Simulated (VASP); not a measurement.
Output of a VASP run:

### OUTCAR
```
 ion  position               nearest neighbor table
   1  0.000  0.000  0.000-   3 1.97   6 1.97   5 2.01   4 2.01   4 2.01   5 2.01
   2  0.500  0.500  0.500-   4 1.97   5 1.97   3 2.01   6 2.01   3 2.01   6 2.01
   3  0.308  0.308  0.000-   1 1.97   2 2.01   2 2.01
   4  0.808  0.192  0.500-   2 1.97   1 2.01   1 2.01
   5  0.192  0.808  0.500-   2 1.97   1 2.01   1 2.01
   6  0.692  0.692  0.000-   1 1.97   2 2.01   2 2.01
  LATTYP: Found a simple tetragonal cell.
 ALAT       =     4.5199839656
 C/A-ratio  =     0.7028939899
 Subroutine PRICEL returns:
 Original cell was already a primitive cell.
 Subroutine GETGRP returns: Found 16 space group operations
The static configuration has the point symmetry D_2h.
 The point group associated with its full space group is D_4h.
The dynamic configuration has the point symmetry D_2h.
 Subroutine INISYM returns: Found 16 space group operations
 Subroutine IBZKPT returns following result:
 Found     50 irreducible k-points:

 Following reciprocal coordinates:
            Coordinates               Weight
  0.000000  0.000000  0.000000      1.000000
  0.166667  0.000000  0.000000      4.000000
  0.333333  0.000000  0.000000      4.000000
  0.500000  0.000000  0.000000      2.000000
  0.166667  0.166667  0.000000      4.000000
  0.333333  0.166667  0.000000      8.000000
  0.500000  0.166667  0.000000      4.000000
  0.333333  0.333333  0.000000      4.000000
  0.500000  0.333333  0.000000      4.000000
  0.500000  0.500000  0.000000      1.000000
  0.000000  0.000000  0.111111      2.000000
  0.166667  0.000000  0.111111      8.000000
  0.333333  0.000000  0.111111      8.000000
  0.500000  0.000000  0.111111      4.000000
  0.166667  0.166667  0.111111      8.000000
  0.333333  0.166667  0.111111     16.000000
  0.500000  0.166667  0.111111      8.000000
  0.333333  0.333333  0.111111      8.000000
  0.500000  0.333333  0.111111      8.000000
  0.500000  0.500000  0.111111      2.000000
  0.000000  0.000000  0.222222      2.000000
  0.166667  0.000000  0.222222      8.000000
  0.333333  0.000000  0.222222      8.000000
  0.500000  0.000000  0.222222      4.000000
  0.166667  0.166667  0.222222      8.000000
  0.333333  0.166667  0.222222     16.000000
  0.500000  0.166667  0.222222      8.000000
  0.333333  0.333333  0.222222      8.000000
  0.500000  0.333333  0.222222      8.000000
  0.500000  0.500000  0.222222      2.000000
  0.000000  0.000000  0.333333      2.000000
  0.166667  0.000000  0.333333      8.000000
  0.333333  0.000000  0.333333      8.000000
  0.500000  0.000000  0.333333      4.000000
  0.166667  0.166667  0.333333      8.000000
  0.333333  0.166667  0.333333     16.000000
  0.500000  0.166667  0.333333      8.000000
  0.333333  0.333333  0.333333      8.000000
  0.500000  0.333333  0.333333      8.000000
  0.500000  0.500000  0.333333      2.000000
   k-points           NKPTS =     50   k-points in BZ     NKDIM =     50   number of bands    NBANDS=     25
   number of dos      NEDOS =    301   number of ions     NIONS =      6
   total plane-waves  NPLWV =  31104
   dimension x,y,z NGX =    36 NGY =   36 NGZ =   24
   dimension x,y,z NGXF=    72 NGYF=   72 NGZF=   48
   ions per type =               2   4
   PREC   = accura    normal or accurate (medium, high low for compatibility)
   ISTART =      0    job   : 0-new  1-cont  2-samecut
   ICHARG =      2    charge: 1-file 2-atom 10-const
   ISPIN  =      1    spin polarized calculation?
   LNONCOLLINEAR =      F non collinear calculations
   LSORBIT =      F    spin-orbit coupling
   INIWAV =      1    electr: 0-lowe 1-rand  2-diag
   ENCUT  =  520.0 eV  38.22 Ry    6.18 a.u.   8.40  8.40  5.91*2*pi/ulx,y,z
   NELM   =    100;   NELMIN=  2; NELMDL= -5     # of ELM steps
   EDIFF  = 0.1E-05   stopping-criterion for ELM
   LREAL  =      F    real-space projection
   NLSPLINE    = F    spline interpolate recip. space projectors
...
```

OSZICAR:
```
       N       E                     dE             d eps       ncg     rms          rms(c)
DAV:   1     0.469387439376E+03    0.46939E+03   -0.21642E+04  2500   0.167E+03
DAV:   2     0.916780800942E+01   -0.46022E+03   -0.45083E+03  2551   0.474E+02
DAV:   3    -0.479413127019E+02   -0.57109E+02   -0.55760E+02  3752   0.160E+02
DAV:   4    -0.501525667594E+02   -0.22113E+01   -0.21646E+01  3040   0.309E+01
DAV:   5    -0.502267809482E+02   -0.74214E-01   -0.74096E-01  3389   0.574E+00    0.488E+01
DAV:   6    -0.430981931767E+02    0.71286E+01   -0.52709E+01  3742   0.638E+01    0.226E+01
DAV:   7    -0.423731929166E+02    0.72500E+00   -0.65712E+00  3801   0.304E+01    0.148E+01
DAV:   8    -0.422654025559E+02    0.10779E+00   -0.63698E-01  3975   0.877E+00    0.933E-01
DAV:   9    -0.422616614486E+02    0.37411E-02   -0.29980E-02  3080   0.133E+00    0.466E-01
DAV:  10    -0.422596871308E+02    0.19743E-02   -0.70684E-03  3426   0.999E-01    0.137E-01
DAV:  11    -0.422596118139E+02    0.75317E-04   -0.12790E-03  3046   0.251E-01    0.484E-02
DAV:  12    -0.422596172544E+02   -0.54404E-05   -0.84089E-05  3755   0.128E-01    0.369E-02
DAV:  13    -0.422596179885E+02   -0.73416E-06   -0.18080E-05  3148   0.340E-02    0.395E-03
DAV:  14    -0.422596179793E+02    0.92500E-08   -0.49890E-07  1756   0.617E-03
   1 F= -.43726002E+02 E0= -.43726350E+02  d E =-.437260E+02
       N       E                     dE             d eps       ncg     rms          rms(c)
DAV:   1    -0.422589499363E+02    0.66805E-03   -0.13900E-01  2509   0.298E+00    0.321E-01
DAV:   2    -0.422580633697E+02    0.88657E-03   -0.44813E-03  3299   0.576E-01    0.182E-01
DAV:   3    -0.422576497316E+02    0.41364E-03   -0.10752E-03  3253   0.264E-01    0.648E-02
DAV:   4    -0.422576421697E+02    0.75620E-05   -0.87791E-05  2985   0.749E-02    0.295E-02
DAV:   5    -0.422576404090E+02    0.17606E-05   -0.82230E-06  3325   0.291E-02    0.374E-03
DAV:   6    -0.422576405028E+02   -0.93728E-07   -0.65056E-07  1562   0.849E-03
   2 F= -.43726098E+02 E0= -.43726430E+02  d E =-.960786E-04
       N       E                     dE             d eps       ncg     rms          rms(c)
DAV:   1    -0.422589748340E+02   -0.13344E-02   -0.27155E-02  2507   0.132E+00    0.142E-01
DAV:   2    -0.422588009284E+02    0.17391E-03   -0.87238E-04  3285   0.255E-01    0.805E-02
DAV:   3    -0.422587193171E+02    0.81611E-04   -0.21083E-04  3275   0.116E-01    0.288E-02
DAV:   4    -0.422587172987E+02    0.20184E-05   -0.16879E-05  2927   0.332E-02    0.132E-02
DAV:   5    -0.422587164144E+02    0.88438E-06   -0.13383E-06  1727   0.132E-02
   3 F= -.43726256E+02 E0= -.43726595E+02  d E =-.254174E-03
       N       E                     dE             d eps       ncg     rms          rms(c)
DAV:   1    -0.422583531891E+02    0.36411E-03   -0.17819E-02  2502   0.106E+00    0.565E-02
DAV:   2    -0.422583346352E+02    0.18554E-04   -0.39136E-04  3137   0.162E-01    0.309E-02
DAV:   3    -0.422583211901E+02    0.13445E-04   -0.33683E-05  3606   0.541E-02    0.156E-02
DAV:   4    -0.422583207490E+02    0.44110E-06   -0.14650E-06  1485   0.119E-02
   4 F= -.43726311E+02 E0= -.43726644E+02  d E =-.549703E-04
```

File OUTCAR:
```
------------------------ aborting loop because EDIFF is reached ----------------------------------------
 Edisp (eV)   -1.46799
  FORCE on cell =-STRESS in cart. coord.  units (eV):
  Direction    XX          YY          ZZ          XY          YZ          ZX
  --------------------------------------------------------------------------------------
  Total       0.00508     0.00508     0.03621     0.00000     0.00000     0.00000
  in kB       0.12557     0.12557     0.89480     0.00000     0.00000     0.00000
  external pressure =        0.38 kB  Pullay stress =        0.00 kB
  volume of cell :       64.84
      direct lattice vectors                 reciprocal lattice vectors
     4.514984556  0.000000000  0.000000000     0.221484700  0.000000000  0.000000000
    -0.000000000  4.514984556  0.000000000    -0.000000000  0.221484700  0.000000000
     0.000000000  0.000000000  3.180773762     0.000000000  0.000000000  0.314388911
  FREE ENERGIE OF THE ION-ELECTRON SYSTEM (eV)
  ---------------------------------------------------
  free  energy   TOTEN  =       -43.7263107670 eV

  energy  without entropy=      -43.7273104922  energy(sigma->0) =      -43.72664401

 reached required accuracy - stopping structural energy minimisation
```
(Selected blocks of OUTCAR.)

POSCAR:
```
IrO2
1
    4.5199839656     0.0000000000     0.0000000000
    0.0000000000     4.5199839656     0.0000000000
    0.0000000000     0.0000000000     3.1770695640
Ir O
2 4
Direct
  1.0000000000   1.0000000000   0.0000000000
  0.5000000000   0.5000000000   0.5000000000
  0.3084091350   0.3084091350   1.0000000000
  0.8084091350   0.1915908650   0.5000000000
  0.1915908650   0.8084091350   0.5000000000
  0.6915908650   0.6915908650   0.0000000000
```

### Question
Write an INCAR and KPOINTS that could have produced this output.

### Answer
This is not unique; one that fits is the input of the run itself, PBE GGA with D3 dispersion (Becke-Johnson damping), plane waves, VASP's PBE PAW potentials (set 64).

KPOINTS:
```
Automatic mesh
0
Gamma
6 6 9
0 0 0
```

**INCAR**
```
ALGO = Normal
EDIFF = 1E-6
EDIFFG = -0.02
ENCUT = 520
GGA = PE
IBRION = 2
ISIF = 3
ISMEAR = 1
IVDW = 12
LASPH = T
LCHARG = F
LMAXMIX = 6
LREAL = F
LWAVE = F
NELM = 100
NSW = 60
PREC = Accurate
SIGMA = 0.1
SYSTEM = IrO2
```

POTCAR, in this order: Ir O (PBE.64 set). Program: vasp_std.

The compound is IrO2 in the rutile structure. This run relaxes it. Symmetry was kept, so distortions that lower it aren't found. The start is the result of an earlier pass.
